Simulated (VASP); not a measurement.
Data:

```
CELL_PARAMETERS angstrom
     10.93707     0.00000     0.00000
      0.00000    10.93707     0.00000
      0.00000     0.00000    10.93707
ATOMIC_POSITIONS crystal
  Si 0.50000 0.00000 0.00000
  Si 0.62500 0.12500 0.12500
  Si 0.75000 0.25000 0.00000
  Si 0.87500 0.37500 0.12500
  Si 0.75000 0.00000 0.25000
  Si 0.87500 0.12500 0.37500
  Si 0.00000 0.00000 0.00000
  Si 0.12500 0.12500 0.12500
  Si 0.25000 0.25000 0.00000
  Si 0.37500 0.37500 0.12500
  Si 0.50000 0.50000 0.00000
  Si 0.62500 0.62500 0.12500
  Si 0.75000 0.75000 0.00000
  Si 0.87500 0.87500 0.12500
  Si 0.25000 0.00000 0.25000
  Si 0.37500 0.12500 0.37500
  Si 0.50000 0.25000 0.25000
  Si 0.62543 0.37930 0.37866
  Si 0.75000 0.50000 0.25000
  Si 0.87500 0.62500 0.37500
  Si 0.50000 0.00000 0.50000
  Si 0.62500 0.12500 0.62500
  Si 0.75000 0.25000 0.50000
  Si 0.87500 0.37500 0.62500
  Si 0.75000 0.00000 0.75000
  Si 0.87500 0.12500 0.87500
  Si 0.00000 0.50000 0.00000
  Si 0.12500 0.62500 0.12500
  Si 0.25000 0.75000 0.00000
  Si 0.37500 0.87500 0.12500
  Si 0.00000 0.25000 0.25000
  Si 0.12500 0.37500 0.37500
  Si 0.25000 0.50000 0.25000
  Si 0.37597 0.62676 0.37537
  Si 0.50000 0.75000 0.25000
  Si 0.62500 0.87500 0.37500
  Si 0.00000 0.00000 0.50000
  Si 0.12500 0.12500 0.62500
  Si 0.25000 0.25000 0.50000
  Si 0.37612 0.37931 0.62652
  Si 0.62281 0.62123 0.62660
  Si 0.75000 0.75000 0.50000
  Si 0.87500 0.87500 0.62500
  Si 0.25000 0.00000 0.75000
  Si 0.37500 0.12500 0.87500
  Si 0.50000 0.25000 0.75000
  Si 0.62500 0.37500 0.87500
  Si 0.75000 0.50000 0.75000
  Si 0.87500 0.62500 0.87500
  Si 0.00000 0.75000 0.25000
  Si 0.12500 0.87500 0.37500
  Si 0.00000 0.50000 0.50000
  Si 0.12500 0.62500 0.62500
  Si 0.25000 0.75000 0.50000
  Si 0.37500 0.87500 0.62500
  Si 0.00000 0.25000 0.75000
  Si 0.12500 0.37500 0.87500
  Si 0.25000 0.50000 0.75000
  Si 0.37500 0.62500 0.87500
  Si 0.50000 0.75000 0.75000
  Si 0.62500 0.87500 0.87500
  Si 0.00000 0.75000 0.75000
  Si 0.12500 0.87500 0.87500
  Co 0.49951 0.49746 0.50355
```
Cell charge -1.
Starting moments (μB; 3.0 on Co and 0.0 on every Si, here the first sites Si Si Si Si Si Si Si Si Si Si Si Si Si Si Si Si Si Si Si Si Si Si Si Si Si Si Si Si Si Si Si Si Si Si Si Si Si Si Si Si Si Si Si Si Si Si Si Si Si Si Si Si Si Si Si Si Si Si Si Si): 0.0 0.0 0.0 0.0 0.0 0.0 0.0 0.0 0.0 0.0 0.0 0.0 0.0 0.0 0.0 0.0 0.0 0.0 0.0 0.0 0.0 0.0 0.0 0.0 0.0 0.0 0.0 0.0 0.0 0.0 0.0 0.0 0.0 0.0 0.0 0.0 0.0 0.0 0.0 0.0 0.0 0.0 0.0 0.0 0.0 0.0 0.0 0.0 0.0 0.0 0.0 0.0 0.0 0.0 0.0 0.0 0.0 0.0 0.0 0.0.

The numbers are results of PBE GGA, VASP's PBE PAW potentials (set 64) (plane waves; VASP 6.6.1), not measurements. Run with PREC = Normal, LREAL = Auto, ISYM = 0, NELECT = 262.0, EDIFF = 1E-5, 400 eV cut-off, 1×1×1 Γ-centred mesh, Gaussian smearing of 0.050 eV, potentials Si Co.

The cell is charged, with a uniform compensating background. The supercell is sampled at Γ alone, which is coarse: total energies, pressure and levels can be off, energies of defects by several tenths of an eV.

Q: The ions are relaxed. What does this cell relax into?

A: 
```
CELL_PARAMETERS angstrom
     10.93707     0.00000     0.00000
      0.00000    10.93707     0.00000
      0.00000     0.00000    10.93707
ATOMIC_POSITIONS crystal
  Si 0.50017 0.00007 0.00049
  Si 0.62526 0.12570 0.12717
  Si 0.75003 0.24937 0.00009
  Si 0.87536 0.37366 0.12492
  Si 0.74899 0.99897 0.25136
  Si 0.87334 0.12548 0.37528
  Si 0.00006 0.99982 0.00030
  Si 0.12567 0.12484 0.12584
  Si 0.25017 0.24950 0.00001
  Si 0.37459 0.37530 0.12511
  Si 0.50017 0.50003 0.00022
  Si 0.62550 0.62504 0.12497
  Si 0.74995 0.75070 0.99973
  Si 0.87435 0.87523 0.12579
  Si 0.25120 0.00139 0.25149
  Si 0.37609 0.12780 0.37612
  Si 0.50120 0.25481 0.25266
  Si 0.62090 0.38780 0.37930
  Si 0.75066 0.49954 0.24944
  Si 0.87517 0.62476 0.37474
  Si 0.50015 0.00010 0.50030
  Si 0.62424 0.12786 0.62424
  Si 0.74754 0.25481 0.49879
  Si 0.87505 0.37523 0.62549
  Si 0.74876 0.00108 0.74884
  Si 0.87455 0.12448 0.87443
  Si 0.99985 0.50002 0.00061
  Si 0.12466 0.62647 0.12475
  Si 0.25017 0.75080 0.00011
  Si 0.37470 0.87486 0.12696
  Si 0.00007 0.24951 0.25050
  Si 0.12523 0.37539 0.37478
  Si 0.24949 0.50075 0.24943
  Si 0.37940 0.61338 0.37864
  Si 0.49882 0.74582 0.25217
  Si 0.62407 0.87248 0.37584
  Si 0.99996 0.00000 0.50056
  Si 0.12703 0.12569 0.62520
  Si 0.25271 0.25478 0.50136
  Si 0.37884 0.38694 0.62238
  Si 0.62044 0.61251 0.62083
  Si 0.74721 0.74524 0.50101
  Si 0.87279 0.87436 0.62505
  Si 0.25110 0.99893 0.74898
  Si 0.37502 0.12521 0.87350
  Si 0.49888 0.25431 0.74812
  Si 0.62555 0.37520 0.87520
  Si 0.75045 0.50051 0.75049
  Si 0.87552 0.62597 0.87543
  Si 0.00013 0.75073 0.25039
  Si 0.12681 0.87479 0.37523
  Si 0.00021 0.50007 0.50026
  Si 0.12522 0.62494 0.62546
  Si 0.25267 0.74562 0.49873
  Si 0.37579 0.87250 0.62425
  Si 0.00006 0.24946 0.74994
  Si 0.12418 0.37392 0.87582
  Si 0.24898 0.49946 0.75129
  Si 0.37463 0.62486 0.87530
  Si 0.50092 0.74538 0.74748
  Si 0.62486 0.87458 0.87313
  Si 0.99982 0.75058 0.74975
  Si 0.12553 0.87523 0.87436
  Co 0.49895 0.49946 0.50035
```
Cell charge -1. The cell ends with 1.97 μB, on the first 30 sites 0.01 0.01 0.00 0.01 0.00 0.01 0.01 0.00 0.00 0.00 0.00 0.00 0.00 0.00 0.00 0.00 0.01 0.03 0.01 0.00 0.01 0.00 0.01 0.00 0.00 0.00 0.03 0.01 0.00 0.01 μB.

Q: How much energy does the relaxation gain?

A: The energy (σ→0) changes by -3.8 meV/atom, in 14 ionic steps.

The cell is a supercell with a defect, built from Si (diamond): Co_Si, charge -1.
